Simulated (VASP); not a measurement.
Calculation: HSE06 screened hybrid, VASP's PBE PAW potentials (set 64) (plane waves; VASP 6.6.1).

VASP input:

### KPOINTS
```
Regular mesh
0
gamma
 7 7 7
0 0 0
```

INCAR:
```
AEXX=0.25
ALGO=Normal
EDIFF=1E-6
ENCUT=280
GGA=PE
HFSCREEN=0.2
ISIF=2
ISMEAR=0
ISYM=3
LASPH=.TRUE.
LCHARG=.FALSE.
LHFCALC=.TRUE.
LREAL=.FALSE.
LWAVE=.FALSE.
NELM=100
PREC=Accurate
PRECFOCK=Fast
SIGMA=0.01
SYSTEM=BP
```

**POSCAR**
```
BP
1
    0.0000000000     2.2275470000     2.2275470000
    2.2275470000     0.0000000000     2.2275470000
    2.2275470000     2.2275470000     0.0000000000
B P
1 1
Direct
  0.0000000000   0.0000000000   0.0000000000
  0.2500000000   0.2500000000   0.2500000000
```

POTCAR, in this order: B P (PBE.64 set). Program: vasp_std.

Output

File OSZICAR:
```
       N       E                     dE             d eps       ncg     rms          rms(c)
DAV:   1    -0.158844756479E+03   -0.15884E+03   -0.29009E+03   328   0.546E+02
DAV:   2    -0.174562203564E+03   -0.15717E+02   -0.15140E+02   504   0.833E+01
DAV:   3    -0.174695820371E+03   -0.13362E+00   -0.13362E+00   360   0.107E+01
DAV:   4    -0.174696084490E+03   -0.26412E-03   -0.26408E-03   528   0.466E-01
DAV:   5    -0.158971990889E+02    0.15880E+03   -0.18956E+00   376   0.102E+01    0.945E+00
DAV:   6    -0.149253840166E+02    0.97182E+00   -0.16568E+00   352   0.791E+00    0.563E+00
DAV:   7    -0.148304055148E+02    0.94979E-01   -0.62347E-01   392   0.457E+00    0.299E+00
DAV:   8    -0.148198622543E+02    0.10543E-01   -0.70180E-02   424   0.170E+00    0.161E+00
DAV:   9    -0.148124735136E+02    0.73887E-02   -0.11124E-02   384   0.729E-01    0.966E-01
DAV:  10    -0.148107798814E+02    0.16936E-02   -0.40728E-03   352   0.414E-01    0.624E-01
DAV:  11    -0.148105478329E+02    0.23205E-03   -0.83244E-04   376   0.199E-01    0.395E-01
DAV:  12    -0.148105037969E+02    0.44036E-04   -0.13447E-04   416   0.900E-02    0.236E-01
DAV:  13    -0.148105031371E+02    0.65982E-06   -0.42373E-05   400   0.515E-02    0.139E-01
DAV:  14    -0.148105098067E+02   -0.66696E-05   -0.14469E-05   384   0.311E-02    0.788E-02
DAV:  15    -0.148105141923E+02   -0.43856E-05   -0.43045E-06   384   0.187E-02    0.443E-02
DAV:  16    -0.148105167854E+02   -0.25930E-05   -0.14600E-06   360   0.114E-02    0.255E-02
DAV:  17    -0.148105180506E+02   -0.12652E-05   -0.55798E-07   208   0.725E-03    0.148E-02
DAV:  18    -0.148105186239E+02   -0.57333E-06   -0.24785E-07   176   0.496E-03
   1 F= -.14810519E+02 E0= -.14810519E+02  d E =-.495434E-14
```

**OUTCAR**
```
------------------------ aborting loop because EDIFF is reached ----------------------------------------
  FORCE on cell =-STRESS in cart. coord.  units (eV):
  Direction    XX          YY          ZZ          XY          YZ          ZX
  --------------------------------------------------------------------------------------
  Total        0.8648216      0.8648216      0.8648216      0.0000000      0.0000000     -0.0000000
  in kB       62.6796390     62.6796390     62.6796390      0.0000000      0.0000000     -0.0000000
  external PRESSURE =      62.6796390 kB  Pullay stress =       0.0000000 kB
  volume of cell :       22.11
      direct lattice vectors                 reciprocal lattice vectors
     0.000000000  2.227547000  2.227547000    -0.224462155  0.224462155  0.224462155
     2.227547000  0.000000000  2.227547000     0.224462155 -0.224462155  0.224462155
     2.227547000  2.227547000  0.000000000     0.224462155  0.224462155 -0.224462155
  FREE ENERGIE OF THE ION-ELECTRON SYSTEM (eV)
  ---------------------------------------------------
  free  energy   TOTEN  =       -14.8105186239 eV

  energy  without entropy=      -14.8105186239  energy(sigma->0) =      -14.81051862

  exchange ACFDT corr.  =         0.00000000  see jH, gK, PRB 81, 115126
```
(Selected blocks of OUTCAR.)

At this cut-off the stress carries a Pulay error, which pulls relaxed volumes low.

The structure is zinc-blende BP from a computed database's entry, with the cell scaled to below its equilibrium size; how it stands against other phases isn't given here. The cell was not relaxed at this level, and the positive pressure reflects this compression. The run is one of a series of settings (ENCUT = 280 against the base run), some of them coarse on purpose.
